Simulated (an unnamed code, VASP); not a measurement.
# MgC2 in VASP and in the unnamed code

```xyz
6
Lattice="4.3052 0.0000 0.0000 0.0000 4.3052 0.0000 0.0000 0.0000 4.3052" Properties=species:S:1:pos:R:3 pbc="T T T"
Mg    0.0000    0.0000    0.0000
Mg    2.1526    2.1526    2.1526
C     1.0763    1.0763    1.0763
C     3.2289    3.2289    1.0763
C     3.2289    1.0763    3.2289
C     1.0763    3.2289    3.2289
```

Alike in both runs: task relaxation of cell and atoms; functional PBE; k mesh 4 × 4 × 4; occupations gaussian, width 0.1 eV; no spin polarisation.

```csv
,VASP,unnamed code
version,VASP 6.6.1,unnamed code
potentials or method,"VASP PAW PBE potentials, release 64 (Mg, C)","scalar-relativistic, plane waves, PAW"
plane-wave cutoff (eV),600,420
valence electrons in the cell,20,36
```

VASP gave:

- gap on the k mesh at the Fermi level, each at its own relaxed structure (eV): none
- relaxed volume (Å³/atom): 18.71
- relaxed cell length with the largest relative difference (Å): 4.824
- energy change over the relaxation (meV/atom): -442

**Question.** What did the unnamed code give for the same quantities?

**Answer.** gap on the k mesh at the Fermi level, each at its own relaxed structure (eV): none; relaxed volume (Å³/atom): 18.76; relaxed cell length with the largest relative difference (Å): 4.828; energy change over the relaxation (meV/atom): -430.

A gap of «none» marks a metal or a gap that the smearing closes. The two sets of potentials don't hold the same shells in valence.

Caveats: the k mesh is coarse (spacing up to 0.36 Å⁻¹), so the values aren't converged; the volume moved by over 15 %.

Run times:

- unnamed code: 11 s of wall time on 1 thread of an Arm Neoverse V2, started by `dft run input.yaml --threads 1 --pin off --max-ram 2048MiB --backend cpu --events-out ev --progress --plain --runs-dir out`.

Each time is that of a single run on a host shared with other jobs, which can slow it. The unnamed code's time covers its whole relaxation, of 8 steps. The unnamed code was a development build.
